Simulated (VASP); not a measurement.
All values below come from rev-vdW-DF2, VASP's PBE PAW potentials (set 64) (plane waves; VASP 6.6.1).

A VASP calculation is set up with these files.

File KPOINTS:
```
Automatic mesh
0
Gamma
5 5 7
0 0 0
```

### POSCAR
```
MgF2
1
    4.6909396961     0.0000000000     0.0000000000
    0.0000000000     4.6909396961     0.0000000000
    0.0000000000     0.0000000000     3.0994150683
Mg F
2 4
Direct
  1.0000000000   0.0000000000   0.0000000000
  0.5000000000   0.5000000000   0.5000000000
  0.3027774209   0.3027774209   1.0000000000
  0.8027774209   0.1972225791   0.5000000000
  0.1972225791   0.8027774209   0.5000000000
  0.6972225791   0.6972225791   0.0000000000
```

**INCAR**
```
SYSTEM=MgF2
PREC=Accurate; ENCUT=520; LREAL=.False.
LASPH=.True.
EDIFF=1E-7; NELM=100; ALGO=Normal
ISMEAR=0; SIGMA=0.05
GGA=MK; LUSE_VDW=.True.; AGGAC=0.0
PARAM1=0.1234568; PARAM2=0.7114; ZAB_VDW=-1.8867
IBRION=2; NSW=30; ISIF=4
EDIFFG=-0.01
LWAVE=.False.; LCHARG=.False.
```

POTCAR, in this order: Mg F (PBE.64 set). Program: vasp_std.

**Question.** What does the run give for the energy per atom (σ→0), band gap (on the k-mesh)?

**Answer.** 
| Property | Value |
|---|---|
| energy per atom (σ→0) | -3.839 eV/atom |
| band gap (on the k-mesh) | 6.79 eV |

**OSZICAR**
```
...
       N       E                     dE             d eps       ncg     rms          rms(c)
DAV:   1    -0.230349262952E+02   -0.86612E-04   -0.19491E-01   960   0.410E+00    0.133E-01
DAV:   2    -0.230351242683E+02   -0.19797E-03   -0.39483E-03  1096   0.536E-01    0.737E-02
DAV:   3    -0.230350299438E+02    0.94325E-04   -0.67454E-05  1104   0.993E-02    0.266E-02
DAV:   4    -0.230350175039E+02    0.12440E-04   -0.34264E-05  1100   0.612E-02    0.466E-03
DAV:   5    -0.230350177044E+02   -0.20049E-06   -0.36461E-06  1052   0.156E-02    0.295E-03
DAV:   6    -0.230350176772E+02    0.27228E-07   -0.12830E-07   632   0.422E-03
   3 F= -.23035018E+02 E0= -.23035018E+02  d E =-.763201E-03
```

The compound is MgF2 in the rutile structure. This cell is one point of a volume scan, at 1.03 of the reference volume. Symmetry was kept, so distortions that lower it aren't found.
